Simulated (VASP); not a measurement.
VASP runs on GeP₃ (space group R-3m) share one base input (PBEsol GGA, plane waves, VASP's PBE PAW potentials (set 64)) and change the settings named in each case.

POSCAR:
```
GeP3
1
    3.5694600000     2.0608280000     3.4853470000
   -3.5694600000     2.0608280000     3.4853470000
    0.0000000000    -4.1216560000     3.4853470000
Ge P
2 6
Direct
  0.7365300000   0.7365300000   0.7365300000
  0.2634700000   0.2634700000   0.2634700000
  0.2106850000   0.2106850000   0.7317700000
  0.7893150000   0.7893150000   0.2682300000
  0.7317700000   0.2106850000   0.2106850000
  0.2682300000   0.7893150000   0.7893150000
  0.2106850000   0.7317700000   0.2106850000
  0.7893150000   0.2682300000   0.7893150000
```

INCAR:
```
SYSTEM = GeP3
PREC = Accurate
ENCUT = 300
EDIFF = 1E-6
NELM = 100
ALGO = Normal
LREAL = .FALSE.
LASPH = .TRUE.
ISMEAR = -1
SIGMA = 0.136
GGA = PS
LMAXMIX = 4
LWAVE = .FALSE.
LCHARG = .FALSE.
ISIF = 2
```

### KPOINTS
```
Automatic mesh
0
Gamma
5 5 5
0 0 0
```

POTCAR, in this order: Ge_d P (PBE.64 set). Program: vasp_std.

```
change                                                                                                                                                                                      E(σ→0) (eV/atom)  pressure (GPa)  −TS (eV)
------------------------------------------------------------------------------------------------------------------------------------------------------------------------------------------  ----------------  --------------  --------
base run                                                                                                                                                                                             -5.5607           -5.36   -0.1137
GGA removed, POTCAR Ge_d P (LDA.64 set)                                                                                                                                                              -5.8125               …         …
GGA_COMPAT = .FALSE., LNONCOLLINEAR = .TRUE., LSORBIT = .TRUE., MAGMOM = 0.0 0.0 0.0 0.0 0.0 0.0 0.0 0.0 0.0 0.0 0.0 0.0 0.0 0.0 0.0 0.0 0.0 0.0 0.0 0.0 0.0 0.0 0.0 0.0, program vasp_ncl           -5.5630               …         …
KPOINTS 2×2×2 Γ-centred mesh                                                                                                                                                                         -5.3633           -3.17   -0.2019
```

Q: Complete the blanks.

A: 
- GGA removed, POTCAR Ge_d P (LDA.64 set), pressure (GPa): -6.87
- GGA removed, POTCAR Ge_d P (LDA.64 set), −TS (eV): -0.1145
- GGA_COMPAT = .FALSE., LNONCOLLINEAR = .TRUE., LSORBIT = .TRUE., MAGMOM = 0.0 0.0 0.0 0.0 0.0 0.0 0.0 0.0 0.0 0.0 0.0 0.0 0.0 0.0 0.0 0.0 0.0 0.0 0.0 0.0 0.0 0.0 0.0 0.0, program vasp_ncl, pressure (GPa): -5.35
- GGA_COMPAT = .FALSE., LNONCOLLINEAR = .TRUE., LSORBIT = .TRUE., MAGMOM = 0.0 0.0 0.0 0.0 0.0 0.0 0.0 0.0 0.0 0.0 0.0 0.0 0.0 0.0 0.0 0.0 0.0 0.0 0.0 0.0 0.0 0.0 0.0 0.0, program vasp_ncl, −TS (eV): -0.1138

Energies of different potentials or functionals have different zeros.  At 300 eV the pressure can carry a Pulay error.

Left out are runs that ran out of time, are held back, or changed the cell or the kind of run, fixed moments of cells without a moment, rows past the twelfth, gaps on odd meshes, pressures of charged cells and columns that move by less than the noise.

The structure comes from a computed database's GeP3 entry (R-3m); how it stands against other phases isn't given here. The cell was not relaxed at this level, its lattice was scaled by up to 2.5 %.
